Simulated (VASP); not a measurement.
Computed with PBE GGA, VASP's PBE PAW potentials (set 64) (plane waves; VASP).

Input for VASP

### KPOINTS
```
kpoints
0
Gamma
1 1 1
```

POSCAR:
```
Mg2Si
1
    0.0000000000     6.4860860000     6.4860860000
    6.4860860000     0.0000000000     6.4860860000
    6.4860860000     6.4860860000     0.0000000000
Mg Si
16 8
Direct
  0.1250000000   0.1250000000   0.1250000000
  0.1250000000   0.1250000000   0.6250000000
  0.1250000000   0.6250000000   0.1250000000
  0.1250000000   0.6250000000   0.6250000000
  0.6250000000   0.1250000000   0.1250000000
  0.6250000000   0.1250000000   0.6250000000
  0.6250000000   0.6250000000   0.1250000000
  0.6250000000   0.6250000000   0.6250000000
  0.3750000000   0.3750000000   0.3750000000
  0.3750000000   0.3750000000   0.8750000000
  0.3750000000   0.8750000000   0.3750000000
  0.3750000000   0.8750000000   0.8750000000
  0.8750000000   0.3750000000   0.3750000000
  0.8750000000   0.3750000000   0.8750000000
  0.8750000000   0.8750000000   0.3750000000
  0.8750000000   0.8750000000   0.8750000000
  0.0000000000   0.0000000000   0.0000000000
  0.0000000000   0.0000000000   0.5000000000
  0.0000000000   0.5000000000   0.0000000000
  0.0000000000   0.5000000000   0.5000000000
  0.5000000000   0.0000000000   0.0000000000
  0.5000000000   0.0000000000   0.5000000000
  0.5000000000   0.5000000000   0.0000000000
  0.5000000000   0.5000000000   0.5000000000
```

**INCAR**
```
ALGO = Normal
EDIFF = 1E-6
ENCUT = 300
GGA = PE
ISIF = 2
ISMEAR = -1
LASPH = .True.
LCHARG = .False.
LREAL = Auto
LWAVE = .False.
NELM = 100
PREC = Accurate
SIGMA = 0.01
SYSTEM = Mg2Si
```

POTCAR, in this order: Mg Si (PBE.64 set). Program: vasp_std.

What VASP printed:

**OSZICAR**
```
       N       E                     dE             d eps       ncg     rms          rms(c)
DAV:   1     0.746160660300E+02    0.74616E+02   -0.14855E+04    90   0.693E+02
DAV:   2    -0.501867134017E+02   -0.12480E+03   -0.11205E+03   103   0.105E+02
DAV:   3    -0.628100741501E+02   -0.12623E+02   -0.11439E+02   124   0.256E+01
DAV:   4    -0.631810667909E+02   -0.37099E+00   -0.37028E+00    90   0.464E+00
DAV:   5    -0.631946923391E+02   -0.13626E-01   -0.13622E-01   116   0.909E-01    0.121E+01
DAV:   6    -0.558357141282E+02    0.73590E+01   -0.14636E+01    90   0.883E+00    0.698E+00
DAV:   7    -0.550575412065E+02    0.77817E+00   -0.54804E+00    90   0.567E+00    0.406E+00
DAV:   8    -0.554014931246E+02   -0.34395E+00   -0.29585E+00    90   0.406E+00    0.408E+00
DAV:   9    -0.550261901487E+02    0.37530E+00   -0.48166E-01   100   0.202E+00    0.183E+00
DAV:  10    -0.549934575919E+02    0.32733E-01   -0.13835E-02    90   0.348E-01    0.171E+00
DAV:  11    -0.549922568842E+02    0.12007E-02   -0.29247E-04   100   0.491E-02    0.170E+00
DAV:  12    -0.548761764134E+02    0.11608E+00   -0.17475E-01    95   0.983E-01    0.831E-01
DAV:  13    -0.548694535463E+02    0.67229E-02   -0.21052E-02   100   0.387E-01    0.641E-01
DAV:  14    -0.548751300305E+02   -0.56765E-02   -0.92119E-04    95   0.859E-02    0.586E-01
DAV:  15    -0.548669734655E+02    0.81566E-02   -0.33173E-02    90   0.441E-01    0.427E-01
DAV:  16    -0.548676826664E+02   -0.70920E-03   -0.73593E-04   100   0.844E-02    0.437E-01
DAV:  17    -0.548679215624E+02   -0.23890E-03   -0.76404E-04    90   0.736E-02    0.312E-01
DAV:  18    -0.548684214154E+02   -0.49985E-03   -0.14209E-03    90   0.102E-01    0.111E-01
DAV:  19    -0.548687097230E+02   -0.28831E-03   -0.13063E-04   100   0.355E-02    0.879E-02
DAV:  20    -0.548690902848E+02   -0.38056E-03   -0.65522E-04    90   0.759E-02    0.549E-02
DAV:  21    -0.548691180499E+02   -0.27765E-04   -0.14334E-04    90   0.359E-02    0.371E-02
DAV:  22    -0.548691177998E+02    0.25016E-06   -0.62696E-07    68   0.275E-03
   1 F= -.54869118E+02 E0= -.54852973E+02  d E =-.322890E-01
```

### OUTCAR
```
------------------------ aborting loop because EDIFF is reached ----------------------------------------
  FORCE on cell =-STRESS in cart. coord.  units (eV):
  Direction    XX          YY          ZZ          XY          YZ          ZX
  --------------------------------------------------------------------------------------
  Total       -5.8287110     -5.8287110     -5.8287110      0.0000000     -0.0000000     -0.0000000
  in kB      -17.1121667    -17.1121667    -17.1121667      0.0000000     -0.0000000     -0.0000000
  external PRESSURE =     -17.1121667 kB  Pullay stress =       0.0000000 kB
  volume of cell :      545.73
      direct lattice vectors                 reciprocal lattice vectors
     0.000000000  6.486086000  6.486086000    -0.077088093  0.077088093  0.077088093
     6.486086000  0.000000000  6.486086000     0.077088093 -0.077088093  0.077088093
     6.486086000  6.486086000  0.000000000     0.077088093  0.077088093 -0.077088093
  FREE ENERGIE OF THE ION-ELECTRON SYSTEM (eV)
  ---------------------------------------------------
  free  energy   TOTEN  =       -54.8691177998 eV

  energy  without entropy=      -54.8368288198  energy(sigma->0) =      -54.85297331
```
(Selected blocks of OUTCAR.)

OUTCAR:
```
 val. band max:        3.5172066719   @ k =   0.0000   0.0000   0.0000

 cond. band min:       3.5689774739   @ k =   0.0000   0.0000   0.0000


 Fermi energy:         3.5427088073

 k-point     1 :       0.0000    0.0000    0.0000
  band No.  band energies     occupation
      1      -5.3801      2.00000
      2      -3.9884      2.00000
      3      -3.9884      2.00000
      4      -3.9884      2.00000
      5      -3.9884      2.00000
      6      -3.4347      2.00000
      7      -3.4347      2.00000
      8      -3.4347      2.00000
      9      -1.2236      2.00000
     10      -1.2236      2.00000
     11      -1.2236      2.00000
     12      -1.2236      2.00000
     13      -0.9351      2.00000
     14      -0.9351      2.00000
     15      -0.9351      2.00000
     16       1.5544      2.00000
     17       1.5544      2.00000
     18       1.5544      2.00000
     19       1.5544      2.00000
     20       1.5544      2.00000
     21       1.5544      2.00000
     22       2.7960      2.00000
     23       2.7960      2.00000
     24       2.7960      2.00000
     25       2.7960      2.00000
     26       2.7960      2.00000
     27       2.7960      2.00000
     28       2.7960      2.00000
     29       2.7960      2.00000
     30       3.5172      1.85518
     31       3.5172      1.85518
     32       3.5172      1.85518
     33       3.5690      0.13486
     34       3.5690      0.13486
     35       3.5690      0.13486
     36       3.5957      0.00996
     37       3.5957      0.00996
     38       3.5957      0.00996
     39       4.3770      0.00000
     40       4.3770      0.00000
     41       4.3770      0.00000
     42       4.3770      0.00000
     43       5.0093      0.00000
     44       5.7676      0.00000
     45       5.7676      0.00000
```

The structure comes from a computed database's Mg2Si entry; how it stands against other phases isn't given here. The cell was not relaxed at this level. The k-mesh is coarse (spacing up to 0.84 per Å, 2π included), so the numbers may not be converged in it. The run is one of a series of settings (LREAL = Auto, KPOINTS 1×1×1 Γ-centred mesh against the base run), some of them coarse on purpose.
